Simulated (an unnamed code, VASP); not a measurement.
# WSeS (2H-WSSe bilayer, 3R (AB)) in two plane-wave programs, part 2 of 2

Aim: how closely do two programs agree when they are given the same cell, functional and k mesh? Of the first pair: The structure shown is the start of the unnamed-code relaxation below; VASP solves that cell, so the two are compared at the walk's first step.

VASP 6.6.1 and the unnamed code.

So far: The starting structure; the unnamed code: relaxation, PBE with D4; VASP: single point, PBE with D4, start cell, pair 1.

## Step 4: Side by side

Known differences besides the potentials themselves: the unnamed code cuts the interaction across the vacuum, VASP repeats the sheet with a dipole correction (LDIPOL); the data sets hold 72 valence electrons in the unnamed code (on its default PAW (the set named soft_2) files) and 36 in VASP; the cutoff is 420 eV in the unnamed code and 520 eV in VASP. Total energies have different zeros and are not compared.

Forces (eV/Å; atoms numbered as in POSCAR):

```
atom       unnamed x, y, z          VASP x, y, z
 Se1   0.000, 0.000, 2.710   0.000, 0.000, 2.774
 Se2   0.000, 0.000, 2.652   0.000, 0.000, 2.722
  W3  0.000, 0.000, -0.151  0.000, 0.000, -0.126
  W4  0.000, 0.000, -0.182  0.000, 0.000, -0.147
  S5  0.000, 0.000, -2.497  0.000, 0.000, -2.596
  S6  0.000, 0.000, -2.532  0.000, 0.000, -2.627
```

The forces differ by 41 meV/Å r.m.s., which is 3.2 % of the r.m.s. force of 1.265 eV/Å (both taken over all components). Where the cell holds vacuum, a pressure given here is an average over it and none of the material.

## Step 5: unnamed code: relaxation, PBE with D4

This run makes the geometry at which the two programs are then compared.

The structure compared here is the end of the unnamed-code relaxation.

This is the run of step 2 again, met here at its other cell.

## Step 6: VASP: single point, PBE with D4, relaxed cell, pair 2

The same cell, functional, mesh and smearing now go to VASP, with its own data sets.

Contents of INCAR:

```
SYSTEM = WSeS
PREC = Accurate
ENCUT = 520
EDIFF = 1E-06
NELM = 120
ISMEAR = -1
SIGMA = 0.05
LREAL = .FALSE.
ALGO = Normal
GGA = PE
IVDW = 13
NBANDS = 24
LASPH = .TRUE.
LORBIT = 11
LWAVE = .FALSE.
LCHARG = .FALSE.
ISIF = 2
LDIPOL = .TRUE.
IDIPOL = 3
DIPOL = 0.5 0.5 0.32
LVHAR = .TRUE.
GGA_COMPAT = .FALSE.
EFERMI = MIDGAP
NELMDL = -8
KPAR = 2
```

Contents of POSCAR:

```
WSeS
1.0
    3.2188851267      0.0000000000      0.0000000000
   -1.6094425634      2.7876362916      0.0000000000
    0.0000000000      0.0000000000     44.3192512318
Se W S
2 2 2
Direct
    0.3333333333      0.6666666667      0.2120184369
    0.6666666667      0.3333333333      0.3523902614
    0.0000000000      0.0000000000      0.2507983320
    0.3333333333      0.6666666667      0.3911302790
    0.3333333333      0.6666666667      0.2855326588
    0.6666666667      0.3333333333      0.4259310224
```

Contents of KPOINTS:

```
Automatic mesh
0
Gamma
12 12 1
0 0 0
```

Potentials, in the order of the species: Se, W and S (PBE family, release 64).

Started as:

```console
> mpirun -np 2 vasp_std
```

Numbers of over 12 decimals in the logs are rounded to 6 here.

The program printed:

```text
[... set-up lines as in an earlier step ...]
 entering main loop
       N       E                     dE             d eps       ncg     rms          rms(c)
DAV:   1     0.291916572708E+03    0.29192E+03   -0.12202E+04   936   0.111E+03
DAV:   2    -0.625923808259E+01   -0.29818E+03   -0.28736E+03  1424   0.212E+02
DAV:   3    -0.465940008016E+02   -0.40335E+02   -0.40060E+02  1192   0.916E+01
DAV:   4    -0.476913303220E+02   -0.10973E+01   -0.10909E+01  1256   0.186E+01
[...]
DAV:  26    -0.452550621405E+02   -0.68716E-05   -0.15671E-07   664   0.138E-03    0.203E-04
DAV:  27    -0.452550636294E+02   -0.14889E-05   -0.33884E-08   624   0.752E-04    0.426E-04
DAV:  28    -0.452550639904E+02   -0.36107E-06   -0.94957E-09   568   0.357E-04
   1 F= -.47758812E+02 E0= -.47758811E+02  d E =-.116317E-05
```

From OUTCAR (step 6):

```text
  Edisp (eV):   -2.50375

  Total      -0.39436    -0.39436    -0.35448     0.00000     0.00000    -0.00000
  in kB      -1.58880    -1.58880    -1.42813     0.00000     0.00000    -0.00000
  external pressure =       -1.54 kB  Pullay stress =        0.00 kB

 POSITION                                       TOTAL-FORCE (eV/Angst)
 -----------------------------------------------------------------------------------
     -0.00000      1.85842      9.39650         0.000000      0.000000      0.042690
      1.60944      0.92921     15.61767         0.000000     -0.000000      0.049758
      0.00000      0.00000     11.11519         0.000000     -0.000000      0.013638
     -0.00000      1.85842     17.33460        -0.000000      0.000000      0.025474
     -0.00000      1.85842     12.65459         0.000000      0.000000     -0.067749
      1.60944      0.92921     18.87694         0.000000      0.000000     -0.063810
 -----------------------------------------------------------------------------------
    total drift:                                0.000000     -0.000000     -0.000403

  FREE ENERGIE OF THE ION-ELECTRON SYSTEM (eV)
  ---------------------------------------------------
  free  energy   TOTEN  =       -47.7588118923 eV

  energy  without entropy=      -47.7588107291  energy(sigma->0) =      -47.75881131

[... 1 part as in an earlier step ...]

[... 2 further parts left out ...]
[key lines of the parts left out:]
E-fermi :  -1.4161
```

## Step 7: Differences

What differs besides the data sets and the points named for the pairs above, as far as they apply: the data sets hold 72 valence electrons in the unnamed code (on its default PAW (the set named soft_2) files) and 36 in VASP. Total energies have different zeros and are not compared.

Both answers:

```
              quantity  unnamed  VASP  difference
gap on the k mesh (eV)   1.072  1.092      -0.020
```

Forces (eV/Å; atoms numbered as in POSCAR):

```
atom       unnamed x, y, z          VASP x, y, z
 Se1   0.000, 0.000, 0.000   0.000, 0.000, 0.043
 Se2   0.000, 0.000, 0.000   0.000, 0.000, 0.050
  W3  0.000, 0.000, -0.001   0.000, 0.000, 0.014
  W4   0.000, 0.000, 0.000   0.000, 0.000, 0.025
  S5   0.000, 0.000, 0.001  0.000, 0.000, -0.068
  S6   0.000, 0.000, 0.000  0.000, 0.000, -0.064
```

The forces differ by 28 meV/Å r.m.s., where the r.m.s. force is 0.000 eV/Å in the unnamed code and 0.028 eV/Å in VASP: the atoms lie near their places of rest in the unnamed code, so a percentage would say little (all taken over all components). A gap on the mesh is an upper bound, since the band edges may lie between its points; neither run holds spin-orbit coupling, which can move the band edges of a compound of W. Where the cell holds vacuum, a pressure given here is an average over it and none of the material.

## Step 8: Summary of results

```yaml
r_m_s_force_difference_single_point_pbe_with_d4_start_cell_pair_1: 3.2 % of the r.m.s. force
r_m_s_force_difference_single_point_pbe_with_d4_relaxed_cell_pair_2: 28 meV/Å
```

In words: The r.m.s. force difference is 28 meV/Å (single point, PBE with D4, relaxed cell, pair 2), beyond the 12 meV/Å picked in this series as the mark of a large difference. The data sets hold unlike numbers of valence electrons (72 in the unnamed code and 36 in VASP), so part of the differences may come from the potentials. What causes the difference of the single point, PBE with D4, start cell, pair 1 pair stays open here. What causes the difference of the single point, PBE with D4, relaxed cell, pair 2 pair stays open here. Such differences can come from data sets, numerical settings and the points named under the comparisons, not from the functional's error against experiment.

[Lines on the potential files, build, host, timing and source positions are cut from VASP's logs without a mark.]

[Logs are printed without paths, hosts, clocks, repeated set-up lines and the standing remarks that a program may print on its own settings, such as how far it seeks lower states.]

[Hosts, paths, dates, database ids (printed as entryN), source tags and the programs' standing remarks are cut or masked in the printed files.]

[VASP runs that did not converge can be left out without a line of their own.]
